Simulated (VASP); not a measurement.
Output of a VASP run:

**OSZICAR**
```
       N       E                     dE             d eps       ncg     rms          rms(c)
DAV:   1     0.342268235227E+02    0.34227E+02   -0.56791E+03   320   0.117E+03
DAV:   2    -0.544885268854E+01   -0.39676E+02   -0.38151E+02   398   0.185E+02
DAV:   3    -0.110830142340E+02   -0.56342E+01   -0.56195E+01   548   0.529E+01
DAV:   4    -0.112715262232E+02   -0.18851E+00   -0.18838E+00   474   0.113E+01
DAV:   5    -0.112747130759E+02   -0.31869E-02   -0.31862E-02   486   0.142E+00    0.280E+00
DAV:   6    -0.110934450819E+02    0.18127E+00   -0.32362E-01   348   0.260E+00    0.172E+00
DAV:   7    -0.110823596897E+02    0.11085E-01   -0.16653E-01   450   0.207E+00    0.707E-01
DAV:   8    -0.110924455220E+02   -0.10086E-01   -0.25832E-02   374   0.117E+00    0.183E-01
DAV:   9    -0.110928736524E+02   -0.42813E-03   -0.19624E-03   462   0.281E-01    0.987E-02
DAV:  10    -0.110934622788E+02   -0.58863E-03   -0.13798E-03   342   0.225E-01    0.446E-02
DAV:  11    -0.110934669713E+02   -0.46925E-05   -0.89478E-05   396   0.635E-02    0.169E-02
DAV:  12    -0.110934753400E+02   -0.83687E-05   -0.35725E-05   340   0.357E-02    0.326E-03
DAV:  13    -0.110934751314E+02    0.20862E-06   -0.48709E-07   396   0.515E-03
   1 F= -.11093475E+02 E0= -.11093475E+02  d E =-.110935E+02
       N       E                     dE             d eps       ncg     rms          rms(c)
DAV:   1    -0.110950878373E+02   -0.16125E-02   -0.21760E-02   328   0.105E+00    0.202E-01
DAV:   2    -0.110942019785E+02    0.88586E-03   -0.33285E-03   408   0.431E-01    0.112E-01
DAV:   3    -0.110940122909E+02    0.18969E-03   -0.71450E-04   334   0.154E-01    0.488E-02
DAV:   4    -0.110940059930E+02    0.62979E-05   -0.33470E-05   474   0.440E-02    0.178E-02
DAV:   5    -0.110940060607E+02   -0.67752E-07   -0.70415E-06   598   0.217E-02
   2 F= -.11094006E+02 E0= -.11094006E+02  d E =-.530929E-03
```

**OUTCAR**
```
------------------------ aborting loop because EDIFF is reached ----------------------------------------
  FORCE on cell =-STRESS in cart. coord.  units (eV):
  Direction    XX          YY          ZZ          XY          YZ          ZX
  --------------------------------------------------------------------------------------
  Total       -0.0502334     -0.0502334     -0.0502334      0.0000000      0.0000000      0.0000000
  in kB       -1.4992942     -1.4992942     -1.4992942      0.0000000      0.0000000      0.0000000
  external PRESSURE =      -1.4992942 kB  Pullay stress =       0.0000000 kB
  volume of cell :       53.68
      direct lattice vectors                 reciprocal lattice vectors
    -0.000000000  2.994070572  2.994070572    -0.166996732  0.166996732  0.166996732
     2.994070572  0.000000000  2.994070572     0.166996732 -0.166996732  0.166996732
     2.994070572  2.994070572  0.000000000     0.166996732  0.166996732 -0.166996732
 POSITION                                       TOTAL-FORCE (eV/Angst)
 -----------------------------------------------------------------------------------
      1.49704      1.49704      1.49704        -0.000000     -0.000000     -0.000000
      4.49111      4.49111      4.49111         0.000000      0.000000      0.000000
      2.99407      5.98814      2.99407        -0.000000     -0.000000     -0.000000
 -----------------------------------------------------------------------------------
    total drift:                               -0.000000     -0.000000      0.000000
  FREE ENERGIE OF THE ION-ELECTRON SYSTEM (eV)
  ---------------------------------------------------
  free  energy   TOTEN  =       -11.0940060607 eV

  energy  without entropy=      -11.0940060607  energy(sigma->0) =      -11.09400606

 reached required accuracy - stopping structural energy minimisation
```
(Selected blocks of OUTCAR.)

POSCAR:
```
Li2Se
1
    0.0000000000     3.0000000000     3.0000000000
    3.0000000000     0.0000000000     3.0000000000
    3.0000000000     3.0000000000     0.0000000000
Li Se
2 1
Direct
  0.2500000000   0.2500000000   0.2500000000
  0.7500000000   0.7500000000   0.7500000000
  0.0000000000   0.0000000000   0.0000000000
```

Problem. Reconstruct the remaining input files.

Solution. Several could match; the one computed here: the input of the run itself, AM05 GGA, plane waves, VASP's PBE PAW potentials (set 64).

KPOINTS:
```
Automatic mesh
0
Gamma
6 6 6
0 0 0
```

### INCAR
```
# general
SYSTEM =Li2Se
PREC   =Accurate
ENCUT  =520   # plane-wave cut-off (eV)
LREAL  =.False.   # projection in real space or not
LASPH  =.True.

# electronic loop
EDIFF  =1E-6
NELM   =100   # most electronic steps
ALGO   =Normal
LMAXMIX=4

# smearing
ISMEAR =0
SIGMA  =0.05   # width (eV)

# functional
GGA    =AM   # AM05

# ions
IBRION =2   # conjugate gradients
NSW    =60   # most ionic steps
ISIF   =3
EDIFFG =-0.02   # ionic stop

# output
LWAVE  =.False.
LCHARG =.False.
```

POTCAR, in this order: Li_sv Se (PBE.64 set). Program: vasp_std.

The compound is Li2Se in the antifluorite structure. This run relaxes it. Symmetry was kept, so distortions that lower it aren't found. The start is the result of an earlier pass.
